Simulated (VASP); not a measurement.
**GdNi: structure and properties in VASP**

Wanted: the relaxed cell of GdNi and its properties. The steps: magnetic start: ferromagnetic, magnetic start: antiferromagnetic within the cell, magnetic start: antiferromagnetic, q = (0, 0, 1/2), magnetic start: antiferromagnetic, q = (1/2, 1/2, 1/2), magnetic start: antiferromagnetic, q = (1/2, 1/2, 0), the orders side by side, full relaxation (PBEsol + U), second relaxation, density, ELF and potential (PBEsol + U), bands along the symmetry lines (PBEsol + U), total and projected DOS (PBEsol + U), band structure (PBEsol + U + SOC), electric field gradients (PBEsol + U) and optical spectrum (PBEsol + U). The start is a cell from a database of measured crystal structures.

Program: VASP 6.6.1. Level of theory: PBEsol, DFT+U (Gd f 7 eV, Ni d 3 eV), spin-polarised from a ferromagnetic start; plane waves and PAW (Gd, Ni), in the first sound run; inputs show where later runs differ. Results are calculated unless marked as measured.

### 1. Set-up

It takes space group Cmcm (No. 63, orthorhombic). Conventional cell: a = 3.778 Å, b = 10.365 Å, c = 4.221 Å, α = 90.00°, β = 90.00°, γ = 90.00°. Gd has 7 Ni at 2.90 to 2.99 Å nearest. Nearest to Ni lie 2 Ni at 2.58 Å and 7 Gd at 2.90 to 2.99 Å. Farther neighbours are not listed.

Coordinates:

```
Gd Ni
1.0
     1.88900   -5.18250    0.00000
     1.88900    5.18250    0.00000
     0.00000    0.00000    4.22100
Gd Ni
2 2
Direct
  0.86000 0.14000 0.25000
  0.14000 0.86000 0.75000
  0.57200 0.42800 0.25000
  0.42800 0.57200 0.75000
```

### 2. Magnetic start: ferromagnetic

The properties of a magnet depend on its order, so a few collinear patterns are compared first on the cell as listed, beginning with all moments parallel. PBEsol restores the gradient expansion of exchange and is tuned for the cells of solids. A Hubbard U penalises fractional filling of the localised shell, which semilocal functionals favour.

The input, INCAR:

```
SYSTEM = GdNi
PREC = Accurate
ENCUT = 450
EDIFF = 1E-06
NELM = 150
ISMEAR = 1
SIGMA = 0.2
LREAL = .FALSE.
ALGO = Normal
GGA = PS
NBANDS = 46
ISPIN = 2
MAGMOM = 7 7 1 1
LDAU = .TRUE.
LDAUTYPE = 2
LDAUL = 3 2
LDAUU = 7 3
LDAUJ = 0 0
LDAUPRINT = 1
LASPH = .TRUE.
LMAXMIX = 6
AMIX = 0.2
BMIX = 1E-04
AMIX_MAG = 0.8
BMIX_MAG = 1E-04
LORBIT = 11
LWAVE = .FALSE.
LCHARG = .FALSE.
KPAR = 8
ISIF = 2
```

The input, POSCAR:

```
GdNi
1.0
    1.8890000000     -5.1825000000      0.0000000000
    1.8890000000      5.1825000000      0.0000000000
    0.0000000000      0.0000000000      4.2210000000
Gd Ni
2 2
Direct
    0.8600000000      0.1400000000      0.2500000000
    0.1400000000      0.8600000000      0.7500000000
    0.5720000000      0.4280000000      0.2500000000
    0.4280000000      0.5720000000      0.7500000000
```

The input, KPOINTS:

```
Automatic mesh
0
Gamma
6 6 5
0 0 0
```

Potentials, in the order of the species: Gd and Ni (PBE family, release 64).

Launch:

```
> mpirun -np 8 vasp_std
```

What it wrote:

```text
[banner, memory and clock lines left out]
running    8 mpi-ranks, on    1 nodes
 distrk:  each k-point on    1 cores,    8 groups
 distr:  one band on    1 cores,    1 groups

 POSCAR found type information on POSCAR GdNi
 POSCAR found :  2 types and       4 ions
|                                                                             |
|           W    W    AA    RRRRR   N    N  II  N    N   GGGG   !!!           |
|           W    W   A  A   R    R  NN   N  II  NN   N  G    G  !!!           |
|           W    W  A    A  R    R  N N  N  II  N N  N  G       !!!           |
|           W WW W  AAAAAA  RRRRR   N  N N  II  N  N N  G  GGG   !            |
|           WW  WW  A    A  R   R   N   NN  II  N   NN  G    G                |
|           W    W  A    A  R    R  N    N  II  N    N   GGGG   !!!           |
|                                                                             |
|     For optimal performance we recommend to set                             |
|       NCORE = 2 up to number-of-cores-per-socket                            |
|     NCORE specifies how many cores store one orbital (NPAR=cpu/NCORE).      |
|     This setting can greatly improve the performance of VASP for DFT.       |
|     The default, NCORE=1 might be grossly inefficient on modern             |
|     multi-core architectures or massively parallel machines. Do your        |
|     Unfortunately you need to use the default for GW and RPA                |
|     calculations (for HF NCORE is supported but not extensively tested      |
|     yet).                                                                   |
|                                                                             |

|                                                                             |
|               ----> ADVICE to this user running VASP <----                  |
|                                                                             |
|     You enforced a specific xc type in the INCAR file but a different       |
|     [... a line on the potential file left out ...]
|     I HOPE YOU KNOW WHAT YOU ARE DOING!                                     |
|                                                                             |

 LDA part: xc-table for (Slater+PW92), standard interpolation
 POSCAR, INCAR and KPOINTS ok, starting setup
 FFT: planning ... GRIDC
 FFT: planning ... GRID_SOFT
 FFT: planning ... GRID
 WAVECAR not read
 entering main loop
       N       E                     dE             d eps       ncg     rms          rms(c)
DAV:   1     0.407459367593E+03    0.40746E+03   -0.17401E+04 11006   0.534E+03
DAV:   2     0.790586047979E+02   -0.32840E+03   -0.27319E+03  9758   0.485E+02
DAV:   3    -0.526597718039E+01   -0.84325E+02   -0.80226E+02  9922   0.196E+02
DAV:   4    -0.181534858979E+02   -0.12888E+02   -0.12708E+02 13282   0.757E+01
DAV:   5    -0.208434769204E+02   -0.26900E+01   -0.26802E+01 14200   0.290E+01    0.639E+01
DAV:   6    -0.324489293369E+02   -0.11605E+02   -0.13325E+01 12060   0.163E+02    0.525E+01
DAV:   7    -0.330766553047E+02   -0.62773E+00   -0.47897E+00 13656   0.307E+01    0.494E+01
DAV:   8    -0.332650308285E+02   -0.18838E+00   -0.24180E+00 13120   0.131E+01    0.367E+01
DAV:   9    -0.337232266346E+02   -0.45820E+00   -0.32968E+00 12768   0.175E+01    0.328E+01
DAV:  10    -0.333477092415E+02    0.37552E+00   -0.45885E+00 12320   0.195E+01    0.757E+00
DAV:  11    -0.331665441965E+02    0.18117E+00   -0.62698E-01 12120   0.753E+00    0.256E+00
DAV:  12    -0.331778090054E+02   -0.11265E-01   -0.10382E-01 13938   0.165E+00    0.326E+00
DAV:  13    -0.331785335375E+02   -0.72453E-03   -0.55755E-03 12706   0.396E-01    0.341E+00
DAV:  14    -0.331787009419E+02   -0.16740E-03   -0.39302E-04 14128   0.129E-01    0.364E+00
DAV:  15    -0.331788269360E+02   -0.12599E-03   -0.34009E-04 12236   0.188E-01    0.282E+00
DAV:  16    -0.331778125652E+02    0.10144E-02   -0.14152E-03 13592   0.391E-01    0.191E+00
DAV:  17    -0.331777043420E+02    0.10822E-03   -0.76269E-04 13568   0.190E-01    0.171E+00
DAV:  18    -0.331775519711E+02    0.15237E-03   -0.23695E-04 13344   0.119E-01    0.125E+00
DAV:  19    -0.331774873314E+02    0.64640E-04   -0.11029E-04 13604   0.772E-02    0.898E-01
DAV:  20    -0.331774606945E+02    0.26637E-04   -0.55783E-05 13900   0.655E-02    0.487E-01
DAV:  21    -0.331774601500E+02    0.54451E-06   -0.38051E-05 13420   0.377E-02    0.208E-01
DAV:  22    -0.331774609768E+02   -0.82677E-06   -0.73138E-06 10372   0.196E-02
   1 F= -.33177461E+02 E0= -.33178631E+02  d E =0.351038E-02  mag=    14.8626
```

Run time: 57 s. Hardware: 8 MPI ranks of Intel Xeon 6975P-C (Granite Rapids), shared host; peak memory 3 GiB; 6 min of CPU time.

Lines that name or quote the potential files are left out of all logs, and their timing lines are given in words.

(Part 1 of 14 ends here.)

[Lines on the potential files, build, host, timing and source positions are cut from VASP's logs without a mark.]

[Logs are printed without paths, hosts, clocks, repeated set-up lines and the standing remarks that a program may print on its own settings, such as how far it seeks lower states.]

[Hosts, paths, dates, database ids (printed as entryN), source tags and the programs' standing remarks are cut or masked in the printed files.]

[A measured line is paired with the nearest computed mode of its activity, which favours agreement.]

[In band tables of VASP the shares of atoms and orbitals are scaled to a sum of 1 inside the atoms' spheres.]
